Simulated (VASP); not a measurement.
Method: PBE GGA with spin-orbit coupling, VASP's PBE PAW potentials (set 64) (plane waves; VASP).

VASP input:

POSCAR:
```
Mn3Pt
1
    3.8330000000     0.0000000000     0.0000000000
    0.0000000000     3.8330000000     0.0000000000
    0.0000000000     0.0000000000     3.8330000000
Pt Mn
1 3
Direct
  0.0000000000   0.0000000000   0.0000000000
  0.0000000000   0.5000000000   0.5000000000
  0.5000000000   0.0000000000   0.5000000000
  0.5000000000   0.5000000000   0.0000000000
```

INCAR:
```
LREAL = .FALSE.   ! projection in real space or not
PREC = Accurate
ENCUT = 300   ! plane-wave cut-off (eV)
GGA_COMPAT = .FALSE.
EDIFF = 1E-6   ! SCF stop (eV)
LORBIT = 11
SIGMA = 0.1   ! width (eV)
ALGO = Normal
LWAVE = .FALSE.
LNONCOLLINEAR = .TRUE.
ISMEAR = -1
MAGMOM = 0.0 0.0 0.0 0.0 0.0 4.0 0.0 0.0 4.0 0.0 0.0 4.0
LCHARG = .FALSE.
NELM = 100   ! most electronic steps
LSORBIT = .TRUE.
LASPH = .TRUE.   ! aspherical one-centre terms
LMAXMIX = 6
SYSTEM = Mn3Pt
ISIF = 2
GGA = PE
```

KPOINTS:
```
kpoints
0
G
7 7 7
```

POTCAR, in this order: Pt Mn_pv (PBE.64 set). Program: vasp_ncl.

What will the output report for the number of irreducible k-points (NKPTS), largest plane-wave count, number of space-group operations, FFT grid (NGX, NGY, NGZ)?

```json
{
 "number of irreducible k-points (NKPTS)": "52",
 "largest_plane_wave_count": "1382",
 "number_of_space_group_operations": "8",
 "FFT grid (NGX, NGY, NGZ)": "24 × 24 × 24"
}
```

The structure comes from a measured Mn3Pt entry of the Crystallography Open Database, whose conditions weren't checked. The cell was not relaxed at this level. The run is one of a series of settings (GGA_COMPAT = .FALSE., ISPIN removed, LNONCOLLINEAR = .TRUE., LSORBIT = .TRUE., MAGMOM = 0.0 0.0 0.0 0.0 0.0 4.0 0.0 0.0 4.0 0.0 0.0 4.0, program vasp_ncl against the base run), some of them coarse on purpose.
